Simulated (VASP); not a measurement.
# GdPd3 with r2SCAN + rVV10 + U: from relaxation to properties, part 14 of 23

Aim: relax GdPd3 with r2SCAN + rVV10 + U, compute its properties on that cell and hold them against experiment. The start is a cell from a database of measured crystal structures.

VASP 6.6.1, plane waves and PAW; the level of theory is named at each step.

Still holding for the runs below: The magnetic order is the lowest of the few collinear ones that converged above; longer or canted patterns were not tried. The cell is doubled for it, so bands and modes from the zone boundary of the chemical cell fold onto Γ and the labels are those of the larger cell. Spin-orbit coupling is off here; with elements this heavy it splits and shifts levels by tenths of an eV or more.

So far. Step 8 (Second relaxation): It ends with forces that vanish by symmetry and a pressure of 0.05 GPa. The volume moved by under 0.01 %: the run met its threshold at the first step. Step 9 (Single point with fields (r2SCAN + rVV10 + U)): In this run the pressure is 0.05 GPa, small enough to go on.

The database entry behind the starting cell differs from later determinations by our own check (about 0.3 % short), so it need not match the best structure at ambient conditions.

## (10) Band structure (r2SCAN + rVV10 + U)

Level of this step: r2SCAN with rVV10, DFT+U (Gd f 5 eV), spin-polarised from an antiferromagnetic start; plane waves and PAW (Gd, Pd) (VASP).

Levels along the symmetry lines show where the bands peak and cross; KPOINTS_OPT computes them in the converged potential.

The input, INCAR:

```
SYSTEM = GdPd3
PREC = Accurate
ENCUT = 450
EDIFF = 1E-06
NELM = 150
ISMEAR = 1
SIGMA = 0.2
LREAL = .FALSE.
ALGO = Normal
METAGGA = R2SCAN
LUSE_VDW = .TRUE.
IVDW_NL = 2
BPARAM = 11.95
CPARAM = 0.0093
LASPH = .TRUE.
NBANDS = 75
ISPIN = 2
MAGMOM = 6.857 -6.857 0 0 0 0 0 0
LDAU = .TRUE.
LDAUTYPE = 2
LDAUL = 3 -1
LDAUU = 5 0
LDAUJ = 0 0
LDAUPRINT = 1
LMAXMIX = 6
AMIX = 0.2
BMIX = 1E-04
AMIX_MAG = 0.8
BMIX_MAG = 1E-04
LORBIT = 11
LWAVE = .FALSE.
LCHARG = .FALSE.
KPAR = 8
```

The input, POSCAR:

```
GdPd3
1.0
    8.2083815630      0.0000000000      0.0000000000
    4.1041907815      4.1041907815      0.0000000000
    4.1041907815      0.0000000000      4.1041907815
Gd Pd
2 6
Direct
    0.0000000000      0.0000000000      0.0000000000
    0.5000000000      0.0000000000      0.0000000000
    0.5000000000      0.5000000000      0.5000000000
    0.0000000000      0.5000000000      0.5000000000
    0.0000000000      0.0000000000      0.5000000000
    0.5000000000      0.0000000000      0.5000000000
    0.0000000000      0.5000000000      0.0000000000
    0.5000000000      0.5000000000      0.0000000000
```

The input, KPOINTS:

```
Automatic mesh
0
Gamma
7 7 7
0 0 0
```

The input, KPOINTS_OPT:

```
Line mode
12
Line-mode
Reciprocal
  0.00000000   0.00000000   0.00000000 GAMMA
  0.00000000  -0.50000000   0.00000000 X

  0.00000000  -0.50000000   0.00000000 X
  0.00000000  -0.50000000  -0.25000000 W

  0.00000000  -0.50000000  -0.25000000 W
  0.00000000  -0.37500000  -0.37500000 K

  0.00000000  -0.37500000  -0.37500000 K
  0.00000000   0.00000000   0.00000000 GAMMA

  0.00000000   0.00000000   0.00000000 GAMMA
 -0.50000000  -0.50000000  -0.50000000 L

 -0.50000000  -0.50000000  -0.50000000 L
 -0.25000000  -0.62500000  -0.25000000 U

 -0.25000000  -0.62500000  -0.25000000 U
  0.00000000  -0.50000000  -0.25000000 W

  0.00000000  -0.50000000  -0.25000000 W
 -0.50000000  -0.50000000  -0.50000000 L

 -0.50000000  -0.50000000  -0.50000000 L
  0.00000000  -0.37500000  -0.37500000 K

 -0.25000000  -0.62500000  -0.25000000 U
  0.00000000  -0.50000000   0.00000000 X
```

Potentials, in the order of the species: Gd and Pd (PBE family, release 64).

Command:

```
> mpirun -np 8 vasp_std
```

Output:

```text
[... set-up lines as in an earlier step ...]
 entering main loop
       N       E                     dE             d eps       ncg     rms          rms(c)
Total rVV10 correction in eV:      2.6815386   121.6071383
Total rVV10 correction in eV:      2.6815386   121.6071383
Total rVV10 correction in eV:      2.6815386   121.6071383
Total rVV10 correction in eV:      2.6815386   121.6071383
Total rVV10 correction in eV:      2.6815386   121.6071383
Total rVV10 correction in eV:      2.6815386   121.6071383
Total rVV10 correction in eV:      2.6815386   121.6071383
Total rVV10 correction in eV:      2.6815386   121.6071383
DAV:   1     0.585290296684E+03    0.58529E+03   -0.34130E+04 10194   0.562E+03
DAV:   2    -0.946770042620E+02   -0.67997E+03   -0.57854E+03 10567   0.729E+02
DAV:   3    -0.224883659852E+03   -0.13021E+03   -0.11952E+03  9230   0.197E+02
DAV:   4    -0.240960379404E+03   -0.16077E+02   -0.15765E+02 11358   0.621E+01
DAV:   5    -0.243849684819E+03   -0.28893E+01   -0.28658E+01 11781   0.225E+01    0.912E+01
Total rVV10 correction in eV:      2.5999034   121.6071382
Total rVV10 correction in eV:      2.5999034   121.6071382
Total rVV10 correction in eV:      2.5999034   121.6071382
Total rVV10 correction in eV:      2.5999034   121.6071382
Total rVV10 correction in eV:      2.5999034   121.6071382
Total rVV10 correction in eV:      2.5999034   121.6071382
Total rVV10 correction in eV:      2.5999034   121.6071382
Total rVV10 correction in eV:      2.5999034   121.6071382
DAV:   6    -0.221929842206E+03    0.21920E+02   -0.36442E+01  9260   0.248E+02    0.625E+01
Total rVV10 correction in eV:      2.6009362   121.6071382
Total rVV10 correction in eV:      2.6009362   121.6071382
Total rVV10 correction in eV:      2.6009362   121.6071382
Total rVV10 correction in eV:      2.6009362   121.6071382
Total rVV10 correction in eV:      2.6009362   121.6071382
Total rVV10 correction in eV:      2.6009362   121.6071382
Total rVV10 correction in eV:      2.6009362   121.6071382
Total rVV10 correction in eV:      2.6009362   121.6071382
DAV:   7    -0.223439432962E+03   -0.15096E+01   -0.82597E+00 11696   0.702E+01    0.649E+01
Total rVV10 correction in eV:      2.5998127   121.6071382
Total rVV10 correction in eV:      2.5998127   121.6071382
Total rVV10 correction in eV:      2.5998127   121.6071382
Total rVV10 correction in eV:      2.5998127   121.6071382
Total rVV10 correction in eV:      2.5998127   121.6071382
Total rVV10 correction in eV:      2.5998127   121.6071382
Total rVV10 correction in eV:      2.5998127   121.6071382
Total rVV10 correction in eV:      2.5998127   121.6071382
DAV:   8    -0.223614008075E+03   -0.17458E+00   -0.15181E+00 10624   0.525E+00    0.581E+01
Total rVV10 correction in eV:      2.5913255   121.6096146
Total rVV10 correction in eV:      2.5913255   121.6096146
Total rVV10 correction in eV:      2.5913255   121.6096146
Total rVV10 correction in eV:      2.5913255   121.6096146
Total rVV10 correction in eV:      2.5913255   121.6096146
Total rVV10 correction in eV:      2.5913255   121.6096146
Total rVV10 correction in eV:      2.5913255   121.6096146
Total rVV10 correction in eV:      2.5913255   121.6096146
DAV:   9    -0.223415247960E+03    0.19876E+00   -0.28800E-01 11232   0.572E+00    0.316E+01
Total rVV10 correction in eV:      2.5832713   121.6071382
Total rVV10 correction in eV:      2.5832713   121.6071382
Total rVV10 correction in eV:      2.5832713   121.6071382
Total rVV10 correction in eV:      2.5832713   121.6071382
Total rVV10 correction in eV:      2.5832713   121.6071382
Total rVV10 correction in eV:      2.5832713   121.6071382
Total rVV10 correction in eV:      2.5832713   121.6071382
Total rVV10 correction in eV:      2.5832713   121.6071382
DAV:  10    -0.223531364402E+03   -0.11612E+00   -0.26448E-01 10552   0.880E+00    0.145E+01
Total rVV10 correction in eV:      2.5793631   121.6071382
Total rVV10 correction in eV:      2.5793631   121.6071382
Total rVV10 correction in eV:      2.5793631   121.6071382
Total rVV10 correction in eV:      2.5793631   121.6071382
Total rVV10 correction in eV:      2.5793631   121.6071382
Total rVV10 correction in eV:      2.5793631   121.6071382
Total rVV10 correction in eV:      2.5793631   121.6071382
Total rVV10 correction in eV:      2.5793631   121.6071382
DAV:  11    -0.223542352694E+03   -0.10988E-01   -0.95736E-02 11848   0.235E+00    0.148E+01
Total rVV10 correction in eV:      2.5798759   121.6071382
Total rVV10 correction in eV:      2.5798759   121.6071382
Total rVV10 correction in eV:      2.5798759   121.6071382
Total rVV10 correction in eV:      2.5798759   121.6071382
Total rVV10 correction in eV:      2.5798759   121.6071382
Total rVV10 correction in eV:      2.5798759   121.6071382
Total rVV10 correction in eV:      2.5798759   121.6071382
Total rVV10 correction in eV:      2.5798759   121.6071382
DAV:  12    -0.223542742038E+03   -0.38934E-03   -0.11022E-02 10976   0.649E-01    0.113E+01
Total rVV10 correction in eV:      2.5791932   121.6071382
Total rVV10 correction in eV:      2.5791932   121.6071382
Total rVV10 correction in eV:      2.5791932   121.6071382
Total rVV10 correction in eV:      2.5791932   121.6071382
Total rVV10 correction in eV:      2.5791932   121.6071382
Total rVV10 correction in eV:      2.5791932   121.6071382
Total rVV10 correction in eV:      2.5791932   121.6071382
Total rVV10 correction in eV:      2.5791932   121.6071382
DAV:  13    -0.223542699613E+03    0.42425E-04   -0.10790E-03 11336   0.307E-01    0.113E+01
Total rVV10 correction in eV:      2.5792774   121.6071382
Total rVV10 correction in eV:      2.5792774   121.6071382
Total rVV10 correction in eV:      2.5792774   121.6071382
Total rVV10 correction in eV:      2.5792774   121.6071382
Total rVV10 correction in eV:      2.5792774   121.6071382
Total rVV10 correction in eV:      2.5792774   121.6071382
Total rVV10 correction in eV:      2.5792774   121.6071382
Total rVV10 correction in eV:      2.5792774   121.6071382
DAV:  14    -0.223542714806E+03   -0.15193E-04   -0.65931E-04  8253   0.148E-01    0.698E+00
Total rVV10 correction in eV:      2.5787535   121.6071382
Total rVV10 correction in eV:      2.5787535   121.6071382
Total rVV10 correction in eV:      2.5787535   121.6071382
Total rVV10 correction in eV:      2.5787535   121.6071382
Total rVV10 correction in eV:      2.5787535   121.6071382
Total rVV10 correction in eV:      2.5787535   121.6071382
Total rVV10 correction in eV:      2.5787535   121.6071382
Total rVV10 correction in eV:      2.5787535   121.6071382
DAV:  15    -0.223543133930E+03   -0.41912E-03   -0.87192E-04  8936   0.160E-01    0.173E+00
Total rVV10 correction in eV:      2.5785253   121.6071382
Total rVV10 correction in eV:      2.5785253   121.6071382
Total rVV10 correction in eV:      2.5785253   121.6071382
Total rVV10 correction in eV:      2.5785253   121.6071382
Total rVV10 correction in eV:      2.5785253   121.6071382
Total rVV10 correction in eV:      2.5785253   121.6071382
Total rVV10 correction in eV:      2.5785253   121.6071382
Total rVV10 correction in eV:      2.5785253   121.6071382
DAV:  16    -0.223543159045E+03   -0.25115E-04   -0.26106E-04 11197   0.171E-01    0.145E+00
Total rVV10 correction in eV:      2.5784763   121.6071382
Total rVV10 correction in eV:      2.5784763   121.6071382
Total rVV10 correction in eV:      2.5784763   121.6071382
Total rVV10 correction in eV:      2.5784763   121.6071382
Total rVV10 correction in eV:      2.5784763   121.6071382
Total rVV10 correction in eV:      2.5784763   121.6071382
Total rVV10 correction in eV:      2.5784763   121.6071382
Total rVV10 correction in eV:      2.5784763   121.6071382
DAV:  17    -0.223543163107E+03   -0.40617E-05   -0.11319E-04 10624   0.129E-01    0.358E-01
Total rVV10 correction in eV:      2.5786061   121.6071382
Total rVV10 correction in eV:      2.5786061   121.6071382
Total rVV10 correction in eV:      2.5786061   121.6071382
Total rVV10 correction in eV:      2.5786061   121.6071382
Total rVV10 correction in eV:      2.5786061   121.6071382
Total rVV10 correction in eV:      2.5786061   121.6071382
Total rVV10 correction in eV:      2.5786061   121.6071382
Total rVV10 correction in eV:      2.5786061   121.6071382
DAV:  18    -0.223543174417E+03   -0.11310E-04   -0.92591E-05 10984   0.638E-02    0.147E-01
Total rVV10 correction in eV:      2.5786168   121.6071382
Total rVV10 correction in eV:      2.5786168   121.6071382
Total rVV10 correction in eV:      2.5786168   121.6071382
Total rVV10 correction in eV:      2.5786168   121.6071382
Total rVV10 correction in eV:      2.5786168   121.6071382
Total rVV10 correction in eV:      2.5786168   121.6071382
Total rVV10 correction in eV:      2.5786168   121.6071382
Total rVV10 correction in eV:      2.5786168   121.6071382
DAV:  19    -0.223543176873E+03   -0.24562E-05   -0.43472E-06  7896   0.231E-02    0.950E-02
Total rVV10 correction in eV:      2.5786273   121.6071382
Total rVV10 correction in eV:      2.5786273   121.6071382
Total rVV10 correction in eV:      2.5786273   121.6071382
Total rVV10 correction in eV:      2.5786273   121.6071382
Total rVV10 correction in eV:      2.5786273   121.6071382
Total rVV10 correction in eV:      2.5786273   121.6071382
Total rVV10 correction in eV:      2.5786273   121.6071382
Total rVV10 correction in eV:      2.5786273   121.6071382
DAV:  20    -0.223543177915E+03   -0.10422E-05   -0.54767E-06  8440   0.109E-02    0.630E-02
Total rVV10 correction in eV:      2.5786288   121.6071382
Total rVV10 correction in eV:      2.5786288   121.6071382
Total rVV10 correction in eV:      2.5786288   121.6071382
Total rVV10 correction in eV:      2.5786288   121.6071382
Total rVV10 correction in eV:      2.5786288   121.6071382
Total rVV10 correction in eV:      2.5786288   121.6071382
Total rVV10 correction in eV:      2.5786288   121.6071382
Total rVV10 correction in eV:      2.5786288   121.6071382
DAV:  21    -0.223543177459E+03    0.45634E-06   -0.44875E-07  4064   0.734E-03
Total rVV10 correction in eV:      2.5786131   121.6071382
Total rVV10 correction in eV:      2.5786131   121.6071382
Total rVV10 correction in eV:      2.5786131   121.6071382
Total rVV10 correction in eV:      2.5786131   121.6071382
Total rVV10 correction in eV:      2.5786131   121.6071382
Total rVV10 correction in eV:      2.5786131   121.6071382
Total rVV10 correction in eV:      2.5786131   121.6071382
Total rVV10 correction in eV:      2.5786131   121.6071382
Total rVV10 correction in eV:      2.5786249   121.6071382
Total rVV10 correction in eV:      2.5786249   121.6071382
Total rVV10 correction in eV:      2.5786249   121.6071382
Total rVV10 correction in eV:      2.5786249   121.6071382
Total rVV10 correction in eV:      2.5786249   121.6071382
Total rVV10 correction in eV:      2.5786249   121.6071382
Total rVV10 correction in eV:      2.5786249   121.6071382
Total rVV10 correction in eV:      2.5786249   121.6071382
   1 F= -.22354318E+03 E0= -.22354628E+03  d E =0.931894E-02  mag=    -0.0000
 Start KPOINTS_OPT (optional k-point list driver)
k-point batch [1-20\120]
       N       E                     dE             ncg
DAV:   1     0.178138899910E+05   -0.13725E+05    10184
DAV:   2     0.368637538372E+04   -0.14128E+05     9939
DAV:   3     0.750405334201E+03   -0.29360E+04     8908
DAV:   4     0.459698197384E+03   -0.29071E+03    10533
DAV:   5     0.406710965230E+03   -0.52987E+02    11696
DAV:   6     0.401563536382E+03   -0.51474E+01    11056
DAV:   7     0.401127944998E+03   -0.43559E+00     9424
DAV:   8     0.401073682067E+03   -0.54263E-01    10352
DAV:   9     0.401070265592E+03   -0.34165E-02     8880
DAV:  10     0.401069909829E+03   -0.35576E-03    10440
DAV:  11     0.401069886518E+03   -0.23311E-04     6592
DAV:  12     0.401069881569E+03   -0.49491E-05     5344
DAV:  13     0.401069881175E+03   -0.39435E-06     4512
[...]
k-point batch [101-120\120]
       N       E                     dE             ncg
DAV:   1     0.179146218556E+05   -0.26293E+05    10277
DAV:   2     0.370528375361E+04   -0.14209E+05     9863
DAV:   3     0.711602462792E+03   -0.29937E+04     8943
DAV:   4     0.416558950623E+03   -0.29504E+03    10544
DAV:   5     0.361413142099E+03   -0.55146E+02    11784
DAV:   6     0.356295536573E+03   -0.51176E+01    10960
DAV:   7     0.355871963055E+03   -0.42357E+00     9560
DAV:   8     0.355822023957E+03   -0.49939E-01    10120
DAV:   9     0.355818723333E+03   -0.33006E-02     9056
DAV:  10     0.355818403775E+03   -0.31956E-03    10208
DAV:  11     0.355818385295E+03   -0.18480E-04     6032
DAV:  12     0.355818381487E+03   -0.38076E-05     5256
DAV:  13     0.355818381188E+03   -0.29885E-06     4360
```

It took 17 min on 8 MPI ranks of Intel Xeon 6975P-C (Granite Rapids), shared host; peak memory 7.4 GiB.

(Continued in part 15 of 23.)

[Lines on the potential files, build, host, timing and source positions are cut from VASP's logs without a mark.]

[Logs are printed without paths, hosts, clocks, repeated set-up lines and the standing remarks that a program may print on its own settings, such as how far it seeks lower states.]

[Hosts, paths, dates, database ids (printed as entryN), source tags and the programs' standing remarks are cut or masked in the printed files.]

[A measured line is paired with the nearest computed mode of its activity, which favours agreement.]

[In band tables of VASP the shares of atoms and orbitals are scaled to a sum of 1 inside the atoms' spheres.]
